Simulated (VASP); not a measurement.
All values below come from PBEsol GGA with spin-orbit coupling, VASP's PBE PAW potentials (set 64) (plane waves; VASP 6.6.1).

VASP ran on this input.

INCAR:
```
SYSTEM = Ba
PREC = Accurate
ENCUT = 300
EDIFF = 1E-6
NELM = 100
ALGO = Normal
LREAL = .FALSE.
LASPH = .TRUE.
ISMEAR = 0
SIGMA = 0.272
GGA = PS
LMAXMIX = 4
LWAVE = .FALSE.
LCHARG = .FALSE.
ISIF = 2
LSORBIT = .TRUE.
LNONCOLLINEAR = .TRUE.
MAGMOM = 0.0 0.0 0.0 0.0 0.0 0.0
GGA_COMPAT = .FALSE.
LORBIT = 11
```

File POSCAR:
```
Ba
1
    2.1564860000    -3.9120800000     0.0000000000
    2.1564860000     3.9120800000     0.0000000000
    0.0000000000     0.0000000000     7.2692680000
Ba
2
Direct
  0.6496000000   0.3504000000   0.7500000000
  0.3504000000   0.6496000000   0.2500000000
```

KPOINTS:
```
K-points
0
Gamma
  6 6 3
0 0 0
```

POTCAR, in this order: Ba_sv (PBE.64 set). Program: vasp_ncl.

The resulting files:

OUTCAR:
```
 ion  position               nearest neighbor table
   1  0.650  0.350  0.750-   2 4.32   2 4.32   2 4.51   2 4.51   2 4.51   2 4.51
   2  0.350  0.650  0.250-   1 4.32   1 4.32   1 4.51   1 4.51   1 4.51   1 4.51
  LATTYP: Found a base centered orthorhombic cell.
 ALAT       =     4.3129720000
 B/A-ratio  =     1.8140994191
 C/A-ratio  =     1.6854428918
 Subroutine PRICEL returns:
 Original cell was already a primitive cell.
 Subroutine GETGRP returns: Found  8 space group operations
The static configuration has the point symmetry C_2h.
 The point group associated with its full space group is D_2h.
The dynamic configuration has the point symmetry C_2h.
The overall configuration has the point symmetry C_2h.
 Subroutine INISYM returns: Found  8 space group operations
 Subroutine IBZKPT returns following result:
 Found     26 irreducible k-points:

 Following reciprocal coordinates:
            Coordinates               Weight
  0.000000  0.000000  0.000000      1.000000
  0.166667  0.000000  0.000000      4.000000
  0.333333  0.000000  0.000000      4.000000
  0.500000  0.000000  0.000000      2.000000
  0.166667  0.166667  0.000000      2.000000
  0.333333  0.166667  0.000000      4.000000
  0.500000  0.166667  0.000000      4.000000
 -0.333333  0.166667  0.000000      4.000000
 -0.166667  0.166667  0.000000      2.000000
  0.333333  0.333333  0.000000      2.000000
  0.500000  0.333333  0.000000      4.000000
 -0.333333  0.333333  0.000000      2.000000
  0.500000  0.500000  0.000000      1.000000
  0.000000  0.000000  0.333333      2.000000
  0.166667  0.000000  0.333333      8.000000
  0.333333  0.000000  0.333333      8.000000
  0.500000  0.000000  0.333333      4.000000
  0.166667  0.166667  0.333333      4.000000
  0.333333  0.166667  0.333333      8.000000
  0.500000  0.166667  0.333333      8.000000
...
```

OSZICAR:
```
       N       E                     dE             d eps       ncg     rms          rms(c)
DAV:   1     0.129687968877E+03    0.12969E+03   -0.62262E+03  1456   0.766E+02
DAV:   2     0.452772488842E+01   -0.12516E+03   -0.12345E+03  2152   0.204E+02
DAV:   3    -0.436770931345E+01   -0.88954E+01   -0.87290E+01  2020   0.560E+01
DAV:   4    -0.472571078789E+01   -0.35800E+00   -0.35673E+00  2280   0.892E+00
DAV:   5    -0.472972644163E+01   -0.40157E-02   -0.40101E-02  1936   0.952E-01    0.234E+00
DAV:   6    -0.472621549387E+01    0.35109E-02   -0.63592E-03  1960   0.782E-01    0.138E+00
DAV:   7    -0.472395661999E+01    0.22589E-02   -0.90558E-03  1688   0.989E-01    0.257E-01
DAV:   8    -0.472401069228E+01   -0.54072E-04   -0.51969E-04  2124   0.115E-01    0.441E-02
DAV:   9    -0.472407402381E+01   -0.63332E-04   -0.33742E-05  1900   0.394E-02    0.118E-02
DAV:  10    -0.472407769808E+01   -0.36743E-05   -0.51441E-06  1508   0.131E-02    0.214E-03
DAV:  11    -0.472407753439E+01    0.16369E-06   -0.48293E-07  1020   0.490E-03
   1 F= -.47240775E+01 E0= -.46646647E+01  d E =-.118826E+00  mag=     0.0000    -0.0000    -0.0000
```

**OUTCAR**
```
------------------------ aborting loop because EDIFF is reached ----------------------------------------
  FORCE on cell =-STRESS in cart. coord.  units (eV):
  Direction    XX          YY          ZZ          XY          YZ          ZX
  --------------------------------------------------------------------------------------
  Total       -0.1849104     -0.2983061     -0.3504223      0.0000000     -0.0000000      0.0000000
  in kB       -2.4154434     -3.8967058     -4.5774880      0.0000000     -0.0000000      0.0000000
  external PRESSURE =      -3.6298791 kB  Pullay stress =       0.0000000 kB
  volume of cell :      122.65
      direct lattice vectors                 reciprocal lattice vectors
     2.156486000 -3.912080000  0.000000000     0.231858681 -0.127809247  0.000000000
     2.156486000  3.912080000  0.000000000     0.231858681  0.127809247  0.000000000
     0.000000000  0.000000000  7.269268000     0.000000000  0.000000000  0.137565433
 POSITION                                       TOTAL-FORCE (eV/Angst)
 -----------------------------------------------------------------------------------
      2.15649     -1.17049      5.45195         0.000000     -0.047998     -0.000000
      2.15649      1.17049      1.81732         0.000000      0.047998      0.000000
 -----------------------------------------------------------------------------------
    total drift:                                0.000000      0.000000      0.000000
  FREE ENERGIE OF THE ION-ELECTRON SYSTEM (eV)
  ---------------------------------------------------
  free  energy   TOTEN  =        -4.7240775344 eV

  energy  without entropy=       -4.6052519202  energy(sigma->0) =       -4.66466473

 total charge

# of ion       s       p       d       tot
------------------------------------------
    1        2.068   5.532   0.290   7.890
    2        2.068   5.532   0.290   7.890
--------------------------------------------------
tot          4.135  11.065   0.580  15.780

 magnetization (x)

# of ion       s       p       d       tot
------------------------------------------
    1        0.000   0.000   0.000   0.000
    2        0.000   0.000   0.000   0.000
--------------------------------------------------
tot          0.000   0.000   0.000   0.000

 magnetization (y)

# of ion       s       p       d       tot
------------------------------------------
    1        0.000   0.000   0.000   0.000
    2        0.000   0.000   0.000   0.000
--------------------------------------------------
tot          0.000   0.000   0.000   0.000

 magnetization (z)

# of ion       s       p       d       tot
------------------------------------------
    1        0.000   0.000   0.000   0.000
    2        0.000   0.000   0.000   0.000
--------------------------------------------------
tot          0.000   0.000   0.000   0.000

 Ion:    1  E_soc:     -0.4010121

 Ion:    2  E_soc:     -0.4010121
```
(Selected blocks of OUTCAR.)

At this cut-off the stress carries a Pulay error, which pulls relaxed volumes low.

The structure comes from a computed database's Ba entry (Cmcm); how it stands against other phases isn't given here. The cell was not relaxed at this level. The run is one of a series of settings (GGA_COMPAT = .FALSE., LNONCOLLINEAR = .TRUE., LSORBIT = .TRUE., MAGMOM = 0.0 0.0 0.0 0.0 0.0 0.0, program vasp_ncl against the base run), some of them coarse on purpose.
